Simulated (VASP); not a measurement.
Calculation: LDA (Ceperley-Alder, Perdew-Zunger), VASP's LDA PAW potentials (set 64) (plane waves; VASP).

VASP input:

KPOINTS:
```
Regular mesh
0
gamma
  8 8 6
```

File POSCAR:
```
HfB2
1
    3.1796700000     0.0000000000     0.0000000000
   -1.5898350000     2.7536750000     0.0000000000
    0.0000000000     0.0000000000     3.5313980000
Hf B
1 2
Direct
  0.0000000000   0.0000000000   0.0000000000
  0.3333330000   0.6666670000   0.5000000000
  0.6666670000   0.3333330000   0.5000000000
```

### INCAR
```
! general
SYSTEM  = HfB2
PREC    = Accurate
ENCUT   = 400
LREAL   = F
LASPH   = T

! electronic loop
EDIFF   = 1E-6
NELM    = 100
ALGO    = Normal
LMAXMIX = 6

! smearing
ISMEAR  = -1
SIGMA   = 0.1

! ions
ISIF    = 2

! output
LWAVE   = F
LCHARG  = F
```

POTCAR, in this order: Hf_pv B (LDA.64 set). Program: vasp_std.

At this cut-off the stress carries a Pulay error, which pulls relaxed volumes low. Unless said otherwise, spin-orbit coupling is left out, though it shifts the bands of the heavy elements here.

Q: What does the run give for the energy per atom (σ→0), pressure, band gap (on the k-mesh)?

A: 
The energy per atom (σ→0) is -9.603 eV/atom. The band gap (on the k-mesh) is none (metal, semimetal or under 0.01 eV) and the pressure is -18.45 GPa.

File OSZICAR:
```
...
DAV:   7    -0.288617728119E+02    0.57891E-01   -0.13041E+00  1224   0.771E+00    0.126E+01
DAV:   8    -0.288171368568E+02    0.44636E-01   -0.31913E-01  1128   0.384E+00    0.173E+00
DAV:   9    -0.288140248344E+02    0.31120E-02   -0.23725E-02  1144   0.114E+00    0.366E-01
DAV:  10    -0.288139271253E+02    0.97709E-04   -0.70973E-04  1188   0.226E-01    0.270E-01
DAV:  11    -0.288139289745E+02   -0.18492E-05   -0.64801E-05  1168   0.629E-02    0.104E-01
DAV:  12    -0.288139268317E+02    0.21428E-05   -0.10244E-05  1164   0.252E-02    0.398E-02
DAV:  13    -0.288139267275E+02    0.10422E-06   -0.51119E-07   676   0.611E-03
   1 F= -.28813927E+02 E0= -.28809049E+02  d E =-.975588E-02
```

The structure comes from a computed database's HfB2 entry, with its cell rescaled, so the pressure reflects that change of volume as well as the functional; how it stands against other phases isn't given here. The cell was not relaxed at this level. The run is one of a series of settings (GGA removed, POTCAR Hf_pv B (LDA.64 set) against the base run), some of them coarse on purpose.
